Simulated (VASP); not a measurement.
# VASP 6.6.1 run: YSb

INCAR

```
EDIFF = 0.001
NELECT = 15.98
PREC = Accurate
ISMEAR = -1
NBANDS = 15
ENCUT = 520
LASPH = .TRUE.
SIGMA = 0.02
NSW = 0
ISIF = 2
LREAL = .FALSE.
LWAVE = .FALSE.
LCHARG = .FALSE.
NELM = 79
IBRION = -1
GGA = PE
```

KPOINTS

```
KPOINTS created by Atomic Simulation Environment
0
Gamma
6 6 6
0 0 0
```

POSCAR

```
Y  Sb
 1.0000000000000000
     0.0000000000000000    3.4980867034999998    3.4139874880000001
     3.4980867034999998    0.0000000000000000    3.4139874880000001
     3.4980867034999998    3.4980867034999998    0.0000000000000000
 Y   Sb
   1   1
Cartesian
  0.0000000000000000  0.0000000000000000  0.0000000000000000
  1.7490433517499997  1.7490433517499997  1.7069937439999998
```

The recommended PBE PAW datasets give the neutral cell 16 valence electrons.

Command

```
mpirun -np 1 vasp_std
```

Task: How does this run end, and what does it give?

Result: It converged. Results: pressure 0.3 GPa.

OSZICAR

```
N       E                     dE             d eps       ncg     rms          rms(c)
DAV:   1     0.548819144810E+02    0.54882E+02   -0.63411E+03   900   0.849E+02
DAV:   2    -0.903596885707E+01   -0.63918E+02   -0.59761E+02  1210   0.184E+02
DAV:   3    -0.128217786891E+02   -0.37858E+01   -0.37343E+01  1407   0.345E+01
DAV:   4    -0.129898879076E+02   -0.16811E+00   -0.16798E+00  1225   0.691E+00
DAV:   5    -0.129916640297E+02   -0.17761E-02   -0.17760E-02  1355   0.757E-01    0.216E+01
DAV:   6    -0.119243148270E+02    0.10673E+01   -0.15365E+00  1040   0.603E+00    0.163E+01
DAV:   7    -0.118872699476E+02    0.37045E-01   -0.92372E-01  1225   0.469E+00    0.478E+00
DAV:   8    -0.118704069206E+02    0.16863E-01   -0.28286E-01  1026   0.291E+00    0.718E-01
DAV:   9    -0.118643391138E+02    0.60678E-02   -0.16979E-02   998   0.837E-01    0.268E-01
DAV:  10    -0.118640175490E+02    0.32156E-03   -0.43526E-03  1154   0.353E-01
   1 F= -.11864018E+02 E0= -.11863586E+02  d E =-.862109E-03
```

Standard output (part)

```
POSCAR found type information on POSCAR Y Sb
 POSCAR found :  2 types and       2 ions
 LDA part: xc-table for (Slater+PW92), standard interpolation
 POSCAR, INCAR and KPOINTS ok, starting setup
 WAVECAR not read
 entering main loop
 the old and the new charge density differ
    0.216E+01
```

The cell is charged and sits in a uniform background.

On sound settings PBE gives a gap of 1.39 eV on its mesh and a pressure of 0.2 GPa for the intended cell.

The VASP run behind this (2 atoms in its input) took 12 s of wall time on one MPI rank of Intel Xeon 6975P-C. The host was shared with other jobs, which can slow a run.
